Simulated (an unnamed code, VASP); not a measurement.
# Al2SeS (Al2SSe, 1 layer) in two plane-wave programs, part 2 of 2

Aim: how closely do two programs agree when they are given the same cell, functional and k mesh? Of the first pair: The structure shown is the start of the unnamed-code relaxation below; VASP solves that cell, so the two are compared at the walk's first step.

VASP 6.6.1 and the unnamed code.

So far: Set-up; the unnamed code: relaxation, PBE; VASP: single point, PBE, start cell, pair 1.

## (3) VASP: single point, PBE, start cell, pair 1 (continued)

Level of this step: PBE; plane waves and PAW (Se, Al, S) (VASP).

Numbers of over 12 decimals in the logs are rounded to 6 here.

OUTCAR, selected parts (step 3):

```text
ion  position               nearest neighbor table
   1  0.333  0.667  0.386-   2 2.44   2 2.44   2 2.44
   2  0.000  0.000  0.447-   3 2.42   1 2.44   1 2.44   1 2.44
   3  0.000  0.000  0.571-   4 2.29   4 2.29   4 2.29   2 2.42
   4  0.333  0.667  0.614-   3 2.29   3 2.29   3 2.29

  LATTYP: Found a hexagonal cell.
 ALAT       =     3.6894000000
 C/A-ratio  =     5.2720970890

 Subroutine GETGRP returns: Found  6 space group operations
 (whereof  6 operations were pure point group operations)

The static configuration has the point symmetry C_3v.

 Found     19 irreducible k-points:

   k-points           NKPTS =     19   k-points in BZ     NKDIM =     19   number of bands    NBANDS=     15

   dimension x,y,z NGX =    24 NGY =   24 NGZ =  128
   dimension x,y,z NGXF=    48 NGYF=   48 NGZF=  256

   ENCUT  =  400.0 eV  29.40 Ry    5.42 a.u.   6.02  6.02 31.72*2*pi/ulx,y,z

   NELECT =      18.0000    total number of electrons

 k-points in reciprocal lattice and weights: Automatic mesh
   0.00000000  0.00000000  0.00000000       0.007
   0.08333333  0.00000000  0.00000000       0.042
   0.16666667  0.00000000  0.00000000       0.042
   0.25000000 -0.00000000  0.00000000       0.042
   0.33333333 -0.00000000  0.00000000       0.042
   0.41666667  0.00000000  0.00000000       0.042
   0.50000000 -0.00000000  0.00000000       0.021
   0.08333333  0.08333333  0.00000000       0.042
   0.16666667  0.08333333  0.00000000       0.083
[...]
0.33333333  0.25000000  0.00000000       0.083
   0.33333333  0.33333333  0.00000000       0.014

 dipolmoment           0.000000      0.000000     -0.032979 electrons x Angstroem

 average (electrostatic) potential at core
       1 -59.2700       2 -81.4885       3 -82.1589       4 -93.4140

 E-fermi :  -1.1236

 k-point     1 :       0.0000    0.0000    0.0000
  band No.  band energies     occupation
    ...
      5      -4.4793      2.00000
      6      -4.4793      2.00000
      7      -2.4334      2.00000
      8      -2.4334      2.00000
      9      -2.1911      2.00000
     10       0.6103      0.00000
     11       1.8775      0.00000
     12       2.5310      0.00000
     13       2.5310      0.00000
     14       3.0185      0.00000
    ...

 k-point     2 :       0.0833    0.0000    0.0000
  band No.  band energies     occupation
    ...
      5      -4.8516      2.00000
      6      -4.5573      2.00000
      7      -2.9668      2.00000
      8      -2.5397      2.00000
      9      -2.0739      2.00000
     10       0.9601      0.00000
     11       2.1554      0.00000
     12       2.4049      0.00000
     13       2.7088      0.00000
     14       3.1168      0.00000
    ...

 k-point     3 :       0.1667    0.0000    0.0000
  band No.  band energies     occupation
    ...
      5      -4.9383      2.00000
      6      -4.7552      2.00000
      7      -3.9254      2.00000
      8      -2.8031      2.00000
      9      -1.9867      2.00000
     10       1.1843      0.00000
     11       1.9657      0.00000
     12       2.9803      0.00000
     13       3.1123      0.00000
     14       3.2873      0.00000
    ...

  Total        1.4674100      1.4674099      4.5419984      0.0000000      0.0000000      0.0000000
  in kB       10.2537047     10.2537039     31.7377632      0.0000000      0.0000000      0.0000000
  external PRESSURE =      17.4150573 kB  Pullay stress =       0.0000000 kB

  energy-cutoff  :      400.00
  volume of cell :      229.29
      direct lattice vectors                 reciprocal lattice vectors
     3.689400000  0.000000000  0.000000000     0.271046783  0.156488939  0.000000000
    -1.844700000  3.195114000  0.000000000     0.000000000  0.312977878  0.000000000
     0.000000000  0.000000000 19.450875000     0.000000000  0.000000000  0.051411569

 POSITION                                       TOTAL-FORCE (eV/Angst)
 -----------------------------------------------------------------------------------
     -0.00000      2.13008      7.50000         0.000000     -0.000000     -0.166821
      0.00000      0.00000      8.69012        -0.000000      0.000000     -1.183962
      0.00000      0.00000     11.11012         0.000000     -0.000000      0.049536
     -0.00000      2.13008     11.95087        -0.000000     -0.000000      1.301247
 -----------------------------------------------------------------------------------
    total drift:                                0.000000      0.000001     -0.000380

  FREE ENERGIE OF THE ION-ELECTRON SYSTEM (eV)
  ---------------------------------------------------
  free  energy   TOTEN  =       -18.0423396326 eV

  energy  without entropy=      -18.0423396121  energy(sigma->0) =      -18.04233962

 vacuum level on the upper side and lower side of the slab         3.460         3.967

 total charge
# of ion       s       p       d       tot
------------------------------------------
    1        1.458   2.434   0.030   3.922
    2        0.424   0.377   0.000   0.802
    3        0.412   0.382   0.000   0.795
    4        1.322   2.486   0.000   3.808
--------------------------------------------------
tot          3.617   5.679   0.030   9.326

[... 3 further parts left out ...]
```

## (4) Side by side

Known differences besides the potentials themselves: the data sets hold 28 valence electrons in the unnamed code (on its default PAW (the set named soft_2) files) and 18 in VASP; the cutoff is 420 eV in the unnamed code and 400 eV in VASP. Total energies have different zeros and are not compared.

Forces (eV/Å; atoms numbered as in POSCAR):

| atom | unnamed code x, y, z | VASP x, y, z |
| --- | --- | --- |
| Se1 | 0.000, 0.000, -0.159 | 0.000, 0.000, -0.167 |
| Al2 | 0.000, 0.000, -1.188 | 0.000, 0.000, -1.184 |
| Al3 | 0.000, 0.000, 0.044 | 0.000, 0.000, 0.050 |
| S4 | 0.000, 0.000, 1.304 | 0.000, 0.000, 1.301 |

The forces differ by 3.1 meV/Å r.m.s., which is 0.6 % of the r.m.s. force of 0.510 eV/Å (both taken over all components). Where the cell holds vacuum, a pressure given here is an average over it and none of the material.

## (5) the unnamed code: relaxation, PBE

This run makes the geometry at which the two programs are then compared.

The structure compared here is the end of the unnamed-code relaxation.

This is the run of step 2 again, met here at its other cell.

## (6) VASP: single point, PBE, cell relaxed in part, pair 2

The same cell, functional, mesh and smearing now go to VASP, with its own data sets.

INCAR

```
SYSTEM = Al2SeS
PREC = Accurate
ENCUT = 500
EDIFF = 1E-06
NELM = 120
ISMEAR = -1
SIGMA = 0.05
LREAL = .FALSE.
ALGO = Normal
GGA = PE
NBANDS = 15
LORBIT = 11
LWAVE = .FALSE.
LCHARG = .FALSE.
ISIF = 2
LDIPOL = .TRUE.
IDIPOL = 3
DIPOL = 0.5 0.5 0.505
LVHAR = .TRUE.
LASPH = .TRUE.
GGA_COMPAT = .FALSE.
EFERMI = MIDGAP
NELMDL = -8
```

POSCAR

```
Al2SeS
1.0
    3.6777705606      0.0000000000      0.0000000000
   -1.8388852803      3.1850427347      0.0000000000
    0.0000000000      0.0000000000     19.4508750197
Se Al S
1 2 1
Direct
    0.3333333333      0.6666666667      0.3781431936
    0.0000000000      0.0000000000      0.4402999332
    0.0000000000      0.0000000000      0.5735117031
    0.3333333333      0.6666666667      0.6260061513
```

KPOINTS

```
Automatic mesh
0
Gamma
12 12 1
0 0 0
```

Potentials, in the order of the species: Se, Al and S (PBE family, release 64).

Started as:

```console
> mpirun -np 1 vasp_std
```

What it wrote:

```text
[... set-up lines as in an earlier step ...]
 entering main loop
       N       E                     dE             d eps       ncg     rms          rms(c)
DAV:   1     0.102881183171E+03    0.10288E+03   -0.57982E+03   570   0.848E+02
DAV:   2    -0.560521762383E+01   -0.10849E+03   -0.10346E+03   860   0.146E+02
DAV:   3    -0.183111851556E+02   -0.12706E+02   -0.12588E+02   773   0.582E+01
DAV:   4    -0.186822360972E+02   -0.37105E+00   -0.37072E+00   787   0.121E+01
[...]
DAV:  24    -0.182654281551E+02   -0.35710E-05   -0.16728E-07   586   0.139E-03    0.252E-04
DAV:  25    -0.182654294893E+02   -0.13342E-05   -0.62117E-08   586   0.778E-04    0.450E-04
DAV:  26    -0.182654298657E+02   -0.37644E-06   -0.13405E-08   593   0.372E-04
   1 F= -.18265430E+02 E0= -.18265430E+02  d E =-.451618E-09
```

OUTCAR, selected parts (step 6):

```text
  Total       -0.0204887     -0.0204887      0.0022468      0.0000000      0.0000000      0.0000000
  in kB       -0.1440743     -0.1440743      0.0157994      0.0000000      0.0000000      0.0000000
  external PRESSURE =      -0.0907830 kB  Pullay stress =       0.0000000 kB

 POSITION                                       TOTAL-FORCE (eV/Angst)
 -----------------------------------------------------------------------------------
     -0.00000      2.12336      7.35522         0.000000      0.000000     -0.012534
      0.00000      0.00000      8.56422        -0.000000     -0.000000      0.009167
      0.00000      0.00000     11.15530        -0.000000     -0.000000      0.013584
     -0.00000      2.12336     12.17637         0.000000     -0.000000     -0.010216
 -----------------------------------------------------------------------------------
    total drift:                                0.000000     -0.000000     -0.000000

  FREE ENERGIE OF THE ION-ELECTRON SYSTEM (eV)
  ---------------------------------------------------
  free  energy   TOTEN  =       -18.2654298657 eV

  energy  without entropy=      -18.2654298653  energy(sigma->0) =      -18.26542987

[... 1 part as in an earlier step ...]

[... 2 further parts left out ...]
[key lines of the parts left out:]
E-fermi :  -1.1525
```

## (7) Differences

What differs besides the data sets and the points named for the pairs above, as far as they apply: the data sets hold 28 valence electrons in the unnamed code (on its default PAW (the set named soft_2) files) and 18 in VASP; the cutoff is 420 eV in the unnamed code and 500 eV in VASP; the unnamed code's pressure holds a Pulay correction, VASP's none. Total energies have different zeros and are not compared.

The two programs side by side:

| quantity | unnamed code | VASP | difference |
| --- | --- | --- | --- |
| pressure (GPa) | 0.01 | -0.01 | +0.02 |
| gap on the k mesh (eV) | 2.037 | 2.044 | -0.007 |

The largest component of a force difference here is 9 meV/Å. A gap on the mesh is an upper bound, since the band edges may lie between its points. Where the cell holds vacuum, a pressure given here is an average over it and none of the material.

## (8) Outcome

| Item | Value |
| --- | --- |
| r.m.s. force difference (single point, PBE, start cell, pair 1) | 0.62 % of the r.m.s. force |
| difference in gap on the k mesh (single point, PBE, cell relaxed in part, pair 2) | -0.0071 eV |

In words: The r.m.s. force difference is 0.62 % of the r.m.s. force (single point, PBE, start cell, pair 1), within the 3 % picked in this series as the mark of a large difference. The data sets hold unlike numbers of valence electrons (28 in the unnamed code and 18 in VASP), so part of the differences may come from the potentials. How closely two codes agree says nothing of how well the functional describes the real material.

[Lines on the potential files, build, host, timing and source positions are cut from VASP's logs without a mark.]

[Logs are printed without paths, hosts, clocks, repeated set-up lines and the standing remarks that a program may print on its own settings, such as how far it seeks lower states.]

[Hosts, paths, dates, database ids (printed as entryN), source tags and the programs' standing remarks are cut or masked in the printed files.]

[VASP runs that did not converge can be left out without a line of their own.]
